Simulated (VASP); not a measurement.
Input of a VASP 6.6.1 run:

Contents of INCAR:

```
PREC = Accurate
ENCUT = 520
EDIFF = 1E-7
ISMEAR = 0
SIGMA = 0.1
LREAL = False
LASPH = True
NELM = 100
ALGO = Fast
ISIF = 2
LWAVE = False
LCHARG = False
GGA = PE
NBANDS = 60
```

File KPOINTS:

```
Automatic mesh
0
Gamma
  4 4 2
```

The input POSCAR:

```
Sc3Zn2Sn3
1.0
    2.3810820000      4.1037420000     -0.0136430000
   -2.4185780000      4.1253900000     -0.0214970000
    0.0171950000     -0.0444190000     10.5803690000
Sn Zn Sc
3 2 3
Direct
    0.9823206349      0.9391893207      0.9944545935
    0.6697987074      0.6553897462      0.3614757649
    0.7004685104      0.6783183495      0.6329674609
    0.9875794253      0.0412156381      0.2907032409
    0.0103584657      0.9834492493      0.7172644479
    0.3165518310      0.2790903895      0.4898522275
    0.3364068480      0.3151640627      0.1712461711
    0.3580489485      0.3143165389      0.8340308097
```

Potentials or basis: VASP PAW PBE potentials, release 64 (Sn_d, Zn, Sc_sv).

Run with:

```console
$ cat potpaw_PBE.64/Sn_d/POTCAR potpaw_PBE.64/Zn/POTCAR potpaw_PBE.64/Sc_sv/POTCAR > POTCAR
$ mpirun -np 1 vasp_std > vasp.out
```

Problem. What does it give for the largest force?

Solution. 1.672 eV/Å.

Problem. Estimate the pressure.

Solution. -4.5 GPa.

Problem. What does it give for the band gap on the k mesh?

Solution. None (metal or under the smearing width).

Forces on the atoms (eV/Å):
```
Sn  -0.120  0.352  0.300
Sn  -0.296 -0.222 -1.413
Sn   0.101 -0.771  1.481
Zn   0.511 -0.544 -0.050
Zn   0.046  0.487 -0.131
Sc  -0.134  0.785  0.177
Sc  -0.066  0.126 -0.589
Sc  -0.041 -0.214  0.226
```

Caveat: the k mesh is coarse (spacing up to 0.38 Å⁻¹), so the values aren't converged.

Timing: the PBE single point behind this (8 atoms in its input) took 5 min of wall time on one MPI rank of Intel Xeon 6975P-C (Granite Rapids). The host was shared with other jobs, which can slow a run.
